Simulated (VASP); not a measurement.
# Ti2NO (a cell with a defect) in VASP: relaxation of cell and atoms with PBE

Aim: the relaxation of cell and atoms of Ti2NO (a cell with a defect) with PBE.

Everything below comes from runs of VASP 6.6.1. Logs are shortened: lines on timing, memory, paths and dates and some standing lists are left out, and cuts for length are marked.

**1. The structure**

The cell holds a defect, 8 atoms: a = 4.240 Å, b = 4.240 Å, c = 4.240 Å, α = 90.00°, β = 90.00°, γ = 90.00°.

The cell was built by a generator and needn't be a form met in nature.

**2. Relaxation of cell and atoms, PBE**

INCAR

```
SYSTEM = Ti2NO
ALGO = Fast ; EDIFF = 1E-6
EDIFFG = -0.005 ; ENCUT = 600
GGA = PE ; IBRION = 2
ISIF = 3 ; ISMEAR = 1
KPAR = 4 ; LASPH = .True.
LCHARG = .False. ; LREAL = .False.
LWAVE = .False. ; NELM = 80
NSW = 40 ; PREC = Accurate
SIGMA = 0.2
```

KPOINTS

```
k-points
0
Gamma
  10 10 10
  0 0 0
```

POSCAR

```
Ti2NO
1.0
    4.2400000000      0.0000000000      0.0000000000
    0.0000000000      4.2400000000      0.0000000000
    0.0000000000      0.0000000000      4.2400000000
Ti N O
4 2 2
Direct
    0.0000000000      0.0000000000      0.0000000000
    0.0000000000      0.5000000000      0.5000000000
    0.5000000000      0.0000000000      0.5000000000
    0.5000000000      0.5000000000      0.0000000000
    0.0000000000      0.5000000000      0.0000000000
    0.0000000000      0.0000000000      0.5000000000
    0.5000000000      0.5000000000      0.5000000000
    0.5000000000      0.0000000000      0.0000000000
```

Potentials or basis: VASP PAW PBE potentials, release 64 (Ti_sv, N, O).

Command:

```bash
cat potpaw_PBE.64/Ti_sv/POTCAR potpaw_PBE.64/N/POTCAR potpaw_PBE.64/O/POTCAR > POTCAR
mpirun -np 4 vasp_std > vasp.out
```

OUTCAR:

```text
SYSTEM = Ti2NO
   EDIFF = 1E-6
   EDIFFG = -0.005
   ENCUT = 600
   GGA = PE
   IBRION = 2
   ISIF = 3
   ISMEAR = 1
   LASPH = .True.
   LREAL = .False.
   NELM = 80
   NSW = 40
   PREC = Accurate

 ion  position               nearest neighbor table
   1  0.000  0.000  0.000-   5 2.12   6 2.12   8 2.12   6 2.12   5 2.12   8 2.12
   2  0.000  0.500  0.500-   5 2.12   6 2.12   7 2.12   5 2.12   6 2.12   7 2.12
   3  0.500  0.000  0.500-   6 2.12   7 2.12   8 2.12   8 2.12   7 2.12   6 2.12
   4  0.500  0.500  0.000-   5 2.12   7 2.12   8 2.12   7 2.12   8 2.12   5 2.12
   5  0.000  0.500  0.000-   1 2.12   2 2.12   4 2.12   2 2.12   1 2.12   4 2.12
   6  0.000  0.000  0.500-   1 2.12   2 2.12   3 2.12   1 2.12   2 2.12   3 2.12
   7  0.500  0.500  0.500-   2 2.12   3 2.12   4 2.12   4 2.12   3 2.12   2 2.12
   8  0.500  0.000  0.000-   1 2.12   3 2.12   4 2.12   3 2.12   4 2.12   1 2.12

  LATTYP: Found a simple cubic cell.
 ALAT       =     4.2400000000

  Lattice vectors:

 A1 = (   4.2400000000,   0.0000000000,   0.0000000000)
 A2 = (   0.0000000000,   4.2400000000,   0.0000000000)
 A3 = (   0.0000000000,   0.0000000000,   4.2400000000)

Analysis of symmetry for initial positions (statically):
=====================================================================
 Subroutine PRICEL returns following result:

  LATTYP: Found a simple tetragonal cell.
 ALAT       =     2.9981327522
 C/A-ratio  =     1.4142135624

  Lattice vectors:

 A1 = (   0.0000000000,   2.1200000000,  -2.1200000000)
 A2 = (   0.0000000000,   2.1200000000,   2.1200000000)
 A3 = (   4.2400000000,   0.0000000000,   0.0000000000)

   2 primitive cells build up your supercell.

 Routine SETGRP: Setting up the symmetry group for a
 simple cubic supercell.

 Subroutine GETGRP returns: Found 16 space group operations
 (whereof 16 operations were pure point group operations)
 out of a pool of 48 trial point group operations.

The static configuration has the point symmetry D_4h.

Analysis of symmetry for dynamics (positions and initial velocities):
=====================================================================
 Subroutine PRICEL returns following result:

  LATTYP: Found a simple tetragonal cell.
 ALAT       =     2.9981327522
 C/A-ratio  =     1.4142135624

  Lattice vectors:

 A1 = (   0.0000000000,   2.1200000000,  -2.1200000000)
 A2 = (   0.0000000000,   2.1200000000,   2.1200000000)
 A3 = (   4.2400000000,   0.0000000000,   0.0000000000)

   2 primitive cells build up your supercell.

 Routine SETGRP: Setting up the symmetry group for a
[... 122 lines left out ...]
   NUPDOWN=      -1.0000    fix difference up-down
   EMIN   =  10.00;   EMAX   =-10.00  energy-range for DOS
   EFERMI =   0.00;   METHOD = LEGACY
   ISMEAR =     1;   SIGMA  =   0.20  broadening in eV -4-tet -1-fermi 0-gaus
   EFERMI_NEDOS =   21; number of points for ismear=-14 and -15
   IALGO  =     68    algorithm
   IMIX   =      4    mixing-type and parameters
     AMIX     =   0.40;   BMIX     =  1.00
     AMIX_MAG =   1.60;   BMIX_MAG =  1.00
  volume/ion in A,a.u.               =       9.53        64.30
  Fermi-wavevector in a.u.,A,eV,Ry     =   1.591262  3.007049 34.451507  2.532114
  Thomas-Fermi vector in A             =   2.689829
   LORBIT       =      0    0 simple, 1 ext, 2 COOP (PROOUT), +10 PAW based schemes
   GGA     = PE    functional components
   LHFCALC =     F    Hartree Fock is set to
   AEXX    =    0.0000 exact exchange contribution
   IVDW    =     0    specifies the selected vdW correction
   LEPSILON=     F    determine dielectric tensor
   LRPA    =     F    only Hartree local field effects (RPA)
 conjugate gradient relaxation of ions
 non-spin polarized calculation
 RMM-DIIS sequential band-by-band and
 Methfessel and Paxton  Order N= 1 SIGMA  =   0.20
  energy-cutoff  :      600.00
  volume of cell :       76.23
 maximum number of plane-waves:      2562
 NGX is ok and might be reduce to    36
   NGX = 17   NGY = 17   NGZ = 17

--------------------------------------- Ionic step        1  -------------------------------------------

 number of electron      70.0000001 magnetization

 Free energy of the ion-electron system (eV)
  ---------------------------------------------------
  ext. energy  EPLUGINS =         0.00000000
  ---------------------------------------------------
  free energy    TOTEN  =       -74.21519393 eV

  energy without entropy =      -74.22422214  energy(sigma->0) =      -74.21820333

------------------------ aborting loop because EDIFF is reached ----------------------------------------

  FORCE on cell =-STRESS in cart. coord.  units (eV):
  Direction    XX          YY          ZZ          XY          YZ          ZX
  --------------------------------------------------------------------------------------
  -------------------------------------------------------------------------------------
  Total        2.2211494      2.0555997      2.0555997      0.0000000     -0.0000000      0.0000000
  in kB       46.6864423     43.2067462     43.2067462      0.0000000     -0.0000000      0.0000000
  external PRESSURE =      44.3666449 kB  Pullay stress =       0.0000000 kB
[... 71 lines left out ...]
--------------------------------------- Ionic step        3  -------------------------------------------

 number of electron      70.0000004 magnetization

 Free energy of the ion-electron system (eV)
  ---------------------------------------------------
  ext. energy  EPLUGINS =         0.00000000
  ---------------------------------------------------
  free energy    TOTEN  =       -74.23335778 eV

  energy without entropy =      -74.24254621  energy(sigma->0) =      -74.23642059

 E-fermi :  11.6454     XC(G=0): -12.8839

 val. band max:       11.6449912529   @ k =   0.3000   0.5000   0.3000
 cond. band min:      11.6565106720   @ k =   0.0000   0.3000   0.2000
 fundamental gap:      0.0115194191
 Fermi energy:        11.6453527985

 k-point     1 :       0.0000    0.0000    0.0000
  band No.  band energies     occupation
      1     -46.3942      2.00000
      2     -46.3002      2.00000
      3     -46.2459      2.00000
      4     -46.2178      2.00000
      5     -22.9313      2.00000
      6     -22.9313      2.00000
[... 1069 lines left out ...]
     41      13.0372     -0.00000
     42      13.1177     -0.00000

 [... further k-points ...]

------------------------ aborting loop because EDIFF is reached ----------------------------------------

  FORCE on cell =-STRESS in cart. coord.  units (eV):
  Direction    XX          YY          ZZ          XY          YZ          ZX
  --------------------------------------------------------------------------------------
  -------------------------------------------------------------------------------------
  Total        0.0313978     -0.0205472     -0.0205472      0.0000000     -0.0000000      0.0000000
  in kB        0.6486044     -0.4244566     -0.4244566      0.0000000     -0.0000000      0.0000000
  external PRESSURE =      -0.0667696 kB  Pullay stress =       0.0000000 kB
[... 23 lines left out ...]
  FREE ENERGIE OF THE ION-ELECTRON SYSTEM (eV)
  ---------------------------------------------------
  free  energy   TOTEN  =       -74.2333577780 eV

  energy  without entropy=      -74.2425462094  energy(sigma->0) =      -74.23642059

 reached required accuracy - stopping structural energy minimisation
```

CONTCAR:

```text
Ti2NO
   1.00000000000000
     4.2658695577239847    0.0000000000000000    0.0000000000000000
     0.0000000000000000    4.2639414133956963    0.0000000000000000
     0.0000000000000000   -0.0000000000000000    4.2639414133956963
  Ti              N               O
     4     2     2
Direct
     0.0000000000000000    0.0000000000000000    0.0000000000000000
     0.0000000000000000    0.5000000000000000    0.5000000000000000
     0.5000000000000000    0.0000000000000000    0.5000000000000000
     0.5000000000000000    0.5000000000000000    0.0000000000000000
     0.0000000000000000    0.5000000000000000    0.0000000000000000
     0.0000000000000000    0.0000000000000000    0.5000000000000000
     0.5000000000000000    0.5000000000000000    0.5000000000000000
     0.5000000000000000    0.0000000000000000    0.0000000000000000

  0.00000000E+00  0.00000000E+00  0.00000000E+00
  0.00000000E+00  0.00000000E+00  0.00000000E+00
  0.00000000E+00  0.00000000E+00  0.00000000E+00
  0.00000000E+00  0.00000000E+00  0.00000000E+00
  0.00000000E+00  0.00000000E+00  0.00000000E+00
  0.00000000E+00  0.00000000E+00  0.00000000E+00
  0.00000000E+00  0.00000000E+00  0.00000000E+00
  0.00000000E+00  0.00000000E+00  0.00000000E+00
```

It took 7.4 min on 4 MPI ranks of Intel Xeon 6975P-C (Granite Rapids), shared host; peak memory 0.5 GiB.

What came out:

- Free energy: -74.2334 eV
- Relaxed volume: 9.69 Å³/atom
- Relaxed cell: a = 4.266 Å, b = 4.264 Å, c = 4.264 Å, α = 90.00°, β = 90.00°, γ = 90.00°
- Space group after relaxing (to 0.05 Å): P4/mmm (No. 123)
- Energy gained by relaxing: 2.3 meV/atom
- Ionic steps: 3
- Pressure after relaxing: 0.0 GPa
- Band gap on the k mesh: none (metal or under the smearing width)

Step by step:
```tsv
step	energy change (eV)	largest force (eV/Å)	pressure (GPa)	volume (Å³)
1	0.0000	0.0000	4.44	76.23
2	0.0072	0.0000	-4.92	79.17
3	-0.0182	0.0000	-0.01	77.56
```

Final structure:
```
Ti N O
1.0
     4.26587    0.00000    0.00000
     0.00000    4.26394    0.00000
     0.00000    0.00000    4.26394
Ti N O
4 2 2
Direct
  0.00000 0.00000 0.00000
  0.00000 0.50000 0.50000
  0.50000 0.00000 0.50000
  0.50000 0.50000 0.00000
  0.00000 0.50000 0.00000
  0.00000 0.00000 0.50000
  0.50000 0.50000 0.50000
  0.50000 0.00000 0.00000
```

Caveat: semilocal functionals often make such compounds metallic where correlation or magnetic order opens a gap, which also shifts bond lengths.
